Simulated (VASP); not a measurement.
# BeRu (P-6m2) in VASP: notebook

Aim: see how the results for BeRu move with the level of theory and the settings. Levels: RPBE, r2SCAN. Tasks: relaxation of cell and atoms, electrostatic potential.

Everything below comes from runs of VASP 6.6.1. Logs are shortened: lines on timing, memory, paths and dates and some standing lists are left out, and cuts for length are marked.

### 1 Starting point

The structure is hexagonal, space group P-6m2 (No. 187). The conventional cell has a = 2.499 Å, b = 2.499 Å, c = 3.796 Å, α = 90.00°, β = 90.00°, γ = 120.00°. Around Be (site symmetry -6m2) lie 6 Ru at 2.38 Å and 6 Be at 2.50 Å. Ru (site symmetry -6m2) has 6 Be at 2.38 Å and 6 Ru at 2.50 Å as nearest neighbours.

The cell was built by a generator and needn't be a form met in nature.

### 2 Relaxation of cell and atoms, RPBE

INCAR

```
SYSTEM = BeRu
PREC = Accurate
ENCUT = 600
EDIFF = 1E-6
ISMEAR = 1
SIGMA = 0.1
LREAL = .False.
LASPH = .True.
NELM = 80
ALGO = Fast
ISIF = 3
LWAVE = .False.
LCHARG = .False.
GGA = RP
IBRION = 2
NSW = 40
EDIFFG = -0.01
```

KPOINTS

```
Automatic mesh
0
Gamma
  12 12 7
  0 0 0
```

POSCAR

```
BeRu
1.0
    2.4993717800      0.0000000000      0.0000000000
   -1.2496858900      2.1645194500      0.0000000000
    0.0000000000      0.0000000000      3.7955181000
Be Ru
1 1
Direct
    0.0000000000      0.0000000000      0.5000000000
    0.6666666700      0.3333333300      0.0000000000
```

Potentials or basis: VASP PAW PBE potentials, release 64 (Be, Ru_pv).

Command:

```sh
$ cat potpaw_PBE.64/Be/POTCAR potpaw_PBE.64/Ru_pv/POTCAR > POTCAR
$ mpirun -np 1 vasp_std > vasp.out
```

OUTCAR:

```text
SYSTEM = BeRu
   PREC = Accurate
   ENCUT = 600
   EDIFF = 1E-6
   ISMEAR = 1
   LREAL = .False.
   LASPH = .True.
   NELM = 80
   ISIF = 3
   GGA = RP
   IBRION = 2
   NSW = 40
   EDIFFG = -0.01

 ion  position               nearest neighbor table
   1  0.000  0.000  0.500-   2 2.38   2 2.38   2 2.38   2 2.38   2 2.38   2 2.38
   2  0.667  0.333  0.000-   1 2.38   1 2.38   1 2.38   1 2.38   1 2.38   1 2.38

  LATTYP: Found a hexagonal cell.
 ALAT       =     2.4993717800
 C/A-ratio  =     1.5185888432

  Lattice vectors:

 A1 = (   2.4993717800,   0.0000000000,   0.0000000000)
 A2 = (  -1.2496858900,   2.1645194500,   0.0000000000)
 A3 = (   0.0000000000,   0.0000000000,   3.7955181000)

Analysis of symmetry for initial positions (statically):
=====================================================================
 Subroutine PRICEL returns:
 Original cell was already a primitive cell.

 Routine SETGRP: Setting up the symmetry group for a
 hexagonal supercell.

 Subroutine GETGRP returns: Found 12 space group operations
 (whereof 12 operations were pure point group operations)
 out of a pool of 24 trial point group operations.

The static configuration has the point symmetry D_3h.

Analysis of symmetry for dynamics (positions and initial velocities):
=====================================================================
 Subroutine PRICEL returns:
 Original cell was already a primitive cell.

 Routine SETGRP: Setting up the symmetry group for a
 hexagonal supercell.

 Subroutine GETGRP returns: Found 12 space group operations
 (whereof 12 operations were pure point group operations)
 out of a pool of 24 trial point group operations.

The dynamic configuration has the point symmetry D_3h.

 Subroutine INISYM returns: Found 12 space group operations
 (whereof 12 operations are pure point group operations),
 and found     1 'primitive' translations

----------------------------------------------------------------------------------------

                                     Primitive cell

  volume of cell :      20.5335

  direct lattice vectors                    reciprocal lattice vectors
     2.499371780  0.000000000  0.000000000     0.400100540  0.230998155  0.000000000
    -1.249685890  2.164519450  0.000000000     0.000000000  0.461996311  0.000000000
     0.000000000  0.000000000  3.795518100     0.000000000  0.000000000  0.263468642

  length of vectors
     2.499371780  2.499371776  3.795518100     0.461996310  0.461996311  0.263468642

  position of ions in fractional coordinates (direct lattice)
     0.000000000  0.000000000  0.500000000
     0.666666670  0.333333330  0.000000000

  ion indices of the primitive-cell ions
   primitive index   ion index
                 1           1
                 2           2

----------------------------------------------------------------------------------------

 KPOINTS: Automatic mesh

Automatic generation of k-mesh.
 Grid dimensions read from file:
 generate k-points for:   12   12    7

 Generating k-lattice:

  Cartesian coordinates                     Fractional coordinates (reciprocal lattice)
     0.033341712  0.019249846  0.000000000     0.083333333  0.000000000  0.000000000
     0.000000000  0.038499693  0.000000000     0.000000000  0.083333333  0.000000000
     0.000000000  0.000000000  0.037638377     0.000000000  0.000000000  0.142857143

  Length of vectors
     0.038499692  0.038499693  0.037638377

  Shift w.r.t. Gamma in fractional coordinates (k-lattice)
     0.000000000  0.000000000  0.000000000

 Subroutine IBZKPT returns following result:
 ===========================================

 Found     76 irreducible k-points:

 Following reciprocal coordinates:
            Coordinates               Weight
  0.000000  0.000000  0.000000      1.000000
  0.083333  0.000000  0.000000      6.000000
  0.166667  0.000000  0.000000      6.000000
  0.250000  0.000000  0.000000      6.000000
  0.333333  0.000000  0.000000      6.000000
  0.416667  0.000000  0.000000      6.000000
[... 16 lines left out ...]
  0.250000  0.000000  0.142857     12.000000
  0.333333  0.000000  0.142857     12.000000
 [... further k-points ...]
   k-points           NKPTS =     76   k-points in BZ     NKDIM =     76   number of bands    NBANDS=     12
   number of dos      NEDOS =    301   number of ions     NIONS =      2
   total plane-waves  NPLWV =  12000
   dimension x,y,z NGX =    20 NGY =   20 NGZ =   30
   dimension x,y,z NGXF=    40 NGYF=   40 NGZF=   60
   ions per type =               1   1
   NGX,Y,Z   is equivalent  to a cutoff of  13.30, 13.30, 13.14 a.u.
   NGXF,Y,Z  is equivalent  to a cutoff of  26.61, 26.61, 26.28 a.u.
 SYSTEM =  BeRu
   PREC   = accura    normal or accurate (medium, high low for compatibility)
   ISTART =      0    job   : 0-new  1-cont  2-samecut
   ICHARG =      2    charge: 1-file 2-atom 10-const
   ISPIN  =      1    spin polarized calculation?
   LNONCOLLINEAR =      F non collinear calculations
   LSORBIT =      F    spin-orbit coupling
   LASPH  =      T    aspherical Exc in radial PAW
   ENCUT  =  600.0 eV  44.10 Ry    6.64 a.u.   4.99  4.99  7.58*2*pi/ulx,y,z
   NELM   =     80;   NELMIN=  2; NELMDL= -5     # of ELM steps
   EDIFF  = 0.1E-05   stopping-criterion for ELM
   LREAL  =      F    real-space projection
   EDIFFG = -.1E-01   stopping-criterion for IOM
   NSW    =     40    number of steps for IOM
   IBRION =      2    ionic relax: 0-MD 1-quasi-New 2-CG
   NFREE  =      1    steps in history (QN), initial steepest desc. (CG)
   ISIF   =      3    stress and relaxation
   ISYM   =      2    0-nonsym 1-usesym 2-fastsym
   POTIM  = 0.5000    time-step for ionic-motion
   TEBEG  =    0.0;   TEEND  =   0.0 temperature during run
   PSTRESS=    0.0 pullay stress
   NELECT =      16.0000    total number of electrons
   NUPDOWN=      -1.0000    fix difference up-down
   EMIN   =  10.00;   EMAX   =-10.00  energy-range for DOS
   EFERMI =   0.00;   METHOD = LEGACY
   ISMEAR =     1;   SIGMA  =   0.10  broadening in eV -4-tet -1-fermi 0-gaus
   EFERMI_NEDOS =   21; number of points for ismear=-14 and -15
   IALGO  =     68    algorithm
   IMIX   =      4    mixing-type and parameters
     AMIX     =   0.40;   BMIX     =  1.00
     AMIX_MAG =   1.60;   BMIX_MAG =  1.00
  volume/ion in A,a.u.               =      10.27        69.28
  Fermi-wavevector in a.u.,A,eV,Ry     =   1.506470  2.846815 30.877748  2.269450
  Thomas-Fermi vector in A             =   2.617183
   LORBIT       =      0    0 simple, 1 ext, 2 COOP (PROOUT), +10 PAW based schemes
   GGA     = RP    functional components
   LHFCALC =     F    Hartree Fock is set to
   AEXX    =    0.0000 exact exchange contribution
   IVDW    =     0    specifies the selected vdW correction
   LEPSILON=     F    determine dielectric tensor
   LRPA    =     F    only Hartree local field effects (RPA)
 conjugate gradient relaxation of ions
 non-spin polarized calculation
 RMM-DIIS sequential band-by-band and
 Methfessel and Paxton  Order N= 1 SIGMA  =   0.10
  energy-cutoff  :      600.00
  volume of cell :       20.53
 maximum number of plane-waves:       711
 NGX is ok and might be reduce to    20
   NGX =  9   NGY =  9   NGZ = 15

--------------------------------------- Ionic step        1  -------------------------------------------

 number of electron      16.0000002 magnetization

 Free energy of the ion-electron system (eV)
  ---------------------------------------------------
  ext. energy  EPLUGINS =         0.00000000
  ---------------------------------------------------
  free energy    TOTEN  =       -11.71007212 eV

  energy without entropy =      -11.70878963  energy(sigma->0) =      -11.70964462

 E-fermi :  11.1211     XC(G=0): -12.9501

 val. band max:       11.1029149553   @ k =   0.2500   0.0000   0.2857
 cond. band min:      11.1253432622   @ k =   0.2500   0.0000   0.4286
 fundamental gap:      0.0224283069
 Fermi energy:        11.1211376669

 k-point     1 :       0.0000    0.0000    0.0000
  band No.  band energies     occupation
      1     -31.6672      2.00000
      2     -30.8882      2.00000
      3     -30.8882      2.00000
      4       1.8540      2.00000
      5       5.5179      2.00000
      6       8.7977      2.00000
      7       8.7977      2.00000
      8      10.5316      2.00000
      9      12.1053     -0.00000
     10      12.1053     -0.00000
     11      20.2029      0.00000
     12      25.4158      0.00000
[... 446 lines left out ...]
  FREE ENERGIE OF THE ION-ELECTRON SYSTEM (eV)
  ---------------------------------------------------
  free  energy   TOTEN  =       -12.1504170764 eV

  energy  without entropy=      -12.1512424876  energy(sigma->0) =      -12.15069221

[... ionic steps 4 to 12 ...]

--------------------------------------- Ionic step       13  -------------------------------------------

 number of electron      16.0000004 magnetization

------------------------ aborting loop because EDIFF is reached ----------------------------------------

  FORCE on cell =-STRESS in cart. coord.  units (eV):
  Direction    XX          YY          ZZ          XY          YZ          ZX
  --------------------------------------------------------------------------------------
  -------------------------------------------------------------------------------------
  Total        0.0093953      0.0093953     -0.0211962     -0.0000000      0.0000000      0.0000000
  in kB        0.6507019      0.6507019     -1.4680201     -0.0000000      0.0000000      0.0000000
  external PRESSURE =      -0.0555387 kB  Pullay stress =       0.0000000 kB
[... 57 lines left out ...]
  energy  without entropy=      -12.2190332067  energy(sigma->0) =      -12.21872470

--------------------------------------- Ionic step       15  -------------------------------------------

 number of electron      16.0000004 magnetization

 Free energy of the ion-electron system (eV)
  ---------------------------------------------------
  ext. energy  EPLUGINS =         0.00000000
  ---------------------------------------------------
  free energy    TOTEN  =       -12.21857617 eV

  energy without entropy =      -12.21904907  energy(sigma->0) =      -12.21873380

 E-fermi :   9.0682     XC(G=0): -12.3437

 val. band max:        9.0675722281   @ k =   0.1667   0.0000   0.4286
 cond. band min:       9.1002830002   @ k =   0.2500   0.0000   0.4286
 fundamental gap:      0.0327107720
 Fermi energy:         9.0681910114

 k-point     1 :       0.0000    0.0000    0.0000
  band No.  band energies     occupation
      1     -33.1463      2.00000
      2     -32.8824      2.00000
      3     -32.8824      2.00000
      4       0.8498      2.00000
      5       4.9527      2.00000
      6       7.3539      2.00000
      7       7.3539      2.00000
      8       9.7290     -0.00000
      9       9.7290     -0.00000
     10      10.3013     -0.00000
     11      19.8460      0.00000
     12      20.4835      0.00000
[... 374 lines left out ...]
  FREE ENERGIE OF THE ION-ELECTRON SYSTEM (eV)
  ---------------------------------------------------
  free  energy   TOTEN  =       -12.2185761661 eV

  energy  without entropy=      -12.2190490750  energy(sigma->0) =      -12.21873380

 reached required accuracy - stopping structural energy minimisation
```

Wall time 3.1 min (1 thread of Intel Xeon Platinum 8259CL at 2.50GHz (Skylake/Cascade Lake), shared host); peak memory 0.16 GiB.

What came out:

* Free energy: -12.2186 eV
* Relaxed volume: 11.56 Å³/atom
* Relaxed cell: a = 2.718 Å, b = 2.718 Å, c = 3.615 Å, α = 90.00°, β = 90.00°, γ = 120.00°
* Space group after relaxing (to 0.05 Å): P-6m2 (No. 187)
* Energy gained by relaxing: 254.3 meV/atom
* Ionic steps: 15
* Pressure after relaxing: 0.0 GPa
* Band gap on the k mesh: none (metal or under the smearing width)

Step by step:
| step | energy change (eV) | largest force (eV/Å) | pressure (GPa) | volume (Å³) |
| --- | --- | --- | --- | --- |
| 1 | 0.0000 | 0.0000 | 40.76 | 20.53 |
| 2 | 0.1465 | 0.0000 | -28.27 | 29.19 |
| 3 | -0.4403 | 0.0000 | -4.57 | 24.01 |
| 4 | -0.4413 | 0.0000 | -3.57 | 23.88 |
| 5 | -0.4414 | 0.0000 | -2.96 | 23.81 |
| 6 | -0.4969 | 0.0000 | -0.97 | 23.36 |
| 7 | -0.5081 | 0.0000 | 0.53 | 23.08 |
| 8 | -0.5083 | 0.0000 | 0.79 | 23.05 |
| 9 | -0.5082 | 0.0000 | 0.68 | 23.06 |
| 10 | -0.5083 | 0.0000 | -0.81 | 23.22 |
| 11 | -0.5085 | 0.0000 | -0.11 | 23.14 |
| 12 | -0.5085 | 0.0000 | -0.08 | 23.14 |
| 13 | -0.5085 | 0.0000 | -0.01 | 23.13 |
| 14 | -0.5085 | 0.0000 | 0.07 | 23.12 |
| 15 | -0.5085 | 0.0000 | 0.03 | 23.12 |

Final structure:
```yaml
crystal:
  lattice:
    - [2.71789, 0.00000, 0.00000]
    - [-1.35895, 2.35376, 0.00000]
    - [0.00000, 0.00000, 3.61474]
  atoms:
    - { symbol: Be, position: [0.00000, 0.00000, 0.50000] }
    - { symbol: Ru, position: [0.66667, 0.33333, 0.00000] }
```

Levels at points of the mesh, in eV from the Fermi level:
| k point | band 4 | band 5 | band 6 | band 7 | band 8 | band 9 | band 10 | band 11 | band 12 |
| --- | --- | --- | --- | --- | --- | --- | --- | --- | --- |
| (0.00, 0.00, 0.00) | -8.22 | -4.12 | -1.71 | -1.71 | 0.66 | 0.66 | 1.23 | 10.78 | 11.42 |
| (0.50, 0.00, 0.00) | -5.17 | -3.75 | -3.45 | -1.15 | -0.11 | 2.21 | 4.95 | 7.63 | 8.09 |

Caveat: the PAW data sets were made with another functional, which shifts forces and pressure a little.

### 3 Electrostatic potential, r2SCAN (atoms moved at random, drawn with an rms of 0.15 Å)

INCAR

```
ALGO = Normal
EDIFF = 1E-4
ENCUT = 500
ISIF = 2
ISMEAR = 1
LASPH = True
LCHARG = True
LMIXTAU = True
LREAL = False
LVHAR = True
LWAVE = False
METAGGA = R2SCAN
NELM = 100
PREC = Accurate
SIGMA = 0.2
```

KPOINTS

```
k-points
0
Gamma
  12 12 7
```

POSCAR

```
BeRu
2.4994
    0.999988709290      0.000000000000      0.000000000000
   -0.499994354645      0.866015623750      0.000000000000
    0.000000000000      0.000000000000      1.518571697207
Be Ru
1 1
Direct
    0.0098980000      0.0107080000      0.4833360000
    0.6197550000      0.3239020000     -0.0018180000
```

Potentials or basis: VASP PAW PBE potentials, release 64 (Be, Ru).

Command:

```sh
$ cat potpaw_PBE.64/Be/POTCAR potpaw_PBE.64/Ru/POTCAR > POTCAR
$ mpirun -np 1 vasp_std > vasp.out
```

Wall time 4.2 min (1 thread of Intel Xeon Platinum 8259CL at 2.50GHz (Skylake/Cascade Lake), shared host); peak memory 0.23 GiB.

These settings aren't checked as converged (typed here: EDIFF = 0.0001): the numbers below hold their error.

Results:

* Free energy: -29.4195 eV
* Pressure: 35.0 GPa
* Largest force: 0.721 eV/Å
* Band gap on the k mesh: none (metal or under the smearing width)

Caveat: the PAW data sets were made with another functional, which shifts forces and pressure a little.

### 4 For comparison

An earlier run on the cell as given: functional PBE; potentials or basis VASP PAW PBE potentials, release 64 (Be, Ru_pv); cutoff 520 eV; k mesh 12 × 12 × 7; occupations fermi-dirac, width 0.05 eV; no spin polarisation.

* Pressure: 36.8 GPa
* Band gap on the k mesh: none (metal or under the smearing width)
